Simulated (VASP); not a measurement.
Calculation: PBE GGA with D3 dispersion (Becke-Johnson damping), VASP's PBE PAW potentials (set 64) (plane waves; VASP).

VASP ran on this input.

### KPOINTS
```
Automatic mesh
0
Gamma
12 12 1
0 0 0
```

**KPOINTS_OPT**
```
k-points along high-symmetry lines
15
Line-mode
Reciprocal
  0.000000   0.000000   0.000000 ! GAMMA
  0.500000   0.000000   0.000000 ! M

  0.500000   0.000000   0.000000 ! M
  0.333333   0.333333   0.000000 ! K

  0.333333   0.333333   0.000000 ! K
  0.000000   0.000000   0.000000 ! GAMMA
```

**INCAR**
```
# general
SYSTEM = BN bilayer
PREC   = Accurate
ENCUT  = 520
LREAL  = F
LASPH  = T
ISYM   = 0

# electronic loop
EDIFF  = 1E-6
NELM   = 100
ALGO   = Normal

# smearing
ISMEAR = 0
SIGMA  = 0.05

# functional
GGA    = PE
IVDW   = 12

# ions
ISIF   = 2

# output
LWAVE  = F
LCHARG = F
LORBIT = 11
LVHAR  = T

# other
LDIPOL = T
IDIPOL = 3
DIPOL  = 0.5 0.5 0.5
EFIELD = 0.05
```

POSCAR:
```
BN bilayer
19.2655450
  0.1301902031   0.0000000000   0.0000000000
 -0.0650951016   0.1127480437   0.0000000000
  0.0000000000   0.0000000000   0.9999999895
B N
2 2
Cartesian
  0.0650951667   0.0375826436   0.4139105378
 -0.0000000651   0.0751654000   0.5860894516
 -0.0000000651   0.0751654000   0.4137975813
  0.0650951667   0.0375826436   0.5862024081
```

POTCAR, in this order: B N (PBE.64 set). Program: vasp_std.

The resulting files:

OSZICAR:
```
       N       E                     dE             d eps       ncg     rms          rms(c)
DAV:   1     0.127858125766E+03    0.12786E+03   -0.67751E+03  1784   0.106E+03
DAV:   2    -0.245436132938E+02   -0.15240E+03   -0.13840E+03  2984   0.239E+02
DAV:   3    -0.385319859664E+02   -0.13988E+02   -0.13878E+02  2276   0.900E+01
DAV:   4    -0.388562147365E+02   -0.32423E+00   -0.32363E+00  2260   0.165E+01
DAV:   5    -0.388635969648E+02   -0.73822E-02   -0.73801E-02  2304   0.226E+00    0.113E+01
DAV:   6    -0.356277390247E+02    0.32359E+01   -0.81554E+00  2208   0.233E+01    0.506E+00
DAV:   7    -0.353215090441E+02    0.30623E+00   -0.64925E-01  2292   0.635E+00    0.315E+00
DAV:   8    -0.351899478098E+02    0.13156E+00   -0.38276E-01  2276   0.461E+00    0.560E-01
DAV:   9    -0.351827776713E+02    0.71701E-02   -0.24295E-02  2184   0.132E+00    0.200E-01
DAV:  10    -0.351783391570E+02    0.44385E-02   -0.32448E-03  2320   0.441E-01    0.797E-02
DAV:  11    -0.351765265917E+02    0.18126E-02   -0.16841E-03  2320   0.324E-01    0.667E-02
DAV:  12    -0.351768419355E+02   -0.31534E-03   -0.89861E-04  2052   0.188E-01    0.257E-02
DAV:  13    -0.351772547792E+02   -0.41284E-03   -0.19641E-04  2096   0.101E-01    0.211E-02
DAV:  14    -0.351775687392E+02   -0.31396E-03   -0.62207E-05  2168   0.596E-02    0.579E-03
DAV:  15    -0.351777139941E+02   -0.14525E-03   -0.11045E-05  2120   0.244E-02    0.460E-03
DAV:  16    -0.351778884280E+02   -0.17443E-03   -0.29600E-05  2084   0.280E-02    0.411E-03
DAV:  17    -0.351779322534E+02   -0.43825E-04   -0.23776E-06  2196   0.109E-02    0.159E-03
DAV:  18    -0.351779585396E+02   -0.26286E-04   -0.10045E-06  1884   0.565E-03    0.932E-04
DAV:  19    -0.351779682343E+02   -0.96948E-05   -0.19988E-07  1640   0.307E-03    0.588E-04
DAV:  20    -0.351779709316E+02   -0.26973E-05   -0.79964E-08  1456   0.150E-03    0.263E-04
DAV:  21    -0.351779714023E+02   -0.47073E-06   -0.15225E-08  1584   0.890E-04
   1 F= -.35602795E+02 E0= -.35602795E+02  d E =-.512243E-11
       N       E                     dE             ncg
```

**OUTCAR**
```
------------------------ aborting loop because EDIFF is reached ----------------------------------------
 Edisp (eV)   -0.42482
  FORCE on cell =-STRESS in cart. coord.  units (eV):
  Direction    XX          YY          ZZ          XY          YZ          ZX
  --------------------------------------------------------------------------------------
  Total      -0.00515    -0.00511    -0.00299     0.00006     0.00000    -0.00000
  in kB      -0.07864    -0.07804    -0.04571     0.00092     0.00000    -0.00001
  external pressure =       -0.07 kB  Pullay stress =        0.00 kB
  volume of cell :      104.96
      direct lattice vectors                 reciprocal lattice vectors
     2.508185217  0.000000000  0.000000000     0.398694639  0.230186416  0.000000000
    -1.254092609  2.172152509  0.000000000     0.000000000  0.460372831  0.000000000
     0.000000000  0.000000000 19.265544797     0.000000000  0.000000000  0.051906137
  FREE ENERGIE OF THE ION-ELECTRON SYSTEM (eV)
  ---------------------------------------------------
  free  energy   TOTEN  =       -35.6027947462 eV

  energy  without entropy=      -35.6027947462  energy(sigma->0) =      -35.60279475

 total charge

# of ion       s       p       d       tot
------------------------------------------
    1        0.742   1.420   0.000   2.162
    2        0.742   1.420   0.000   2.162
    3        1.225   2.793   0.000   4.017
    4        1.225   2.793   0.000   4.017
--------------------------------------------------
tot          3.934   8.425   0.000  12.359
```
(Selected blocks of OUTCAR.)

The cell holds a wide vacuum, so values per volume refer to the whole cell. The sign of EFIELD follows VASP, where electrons move along the field's direction.

The cell is a sheet with vacuum, built from a generated structure.
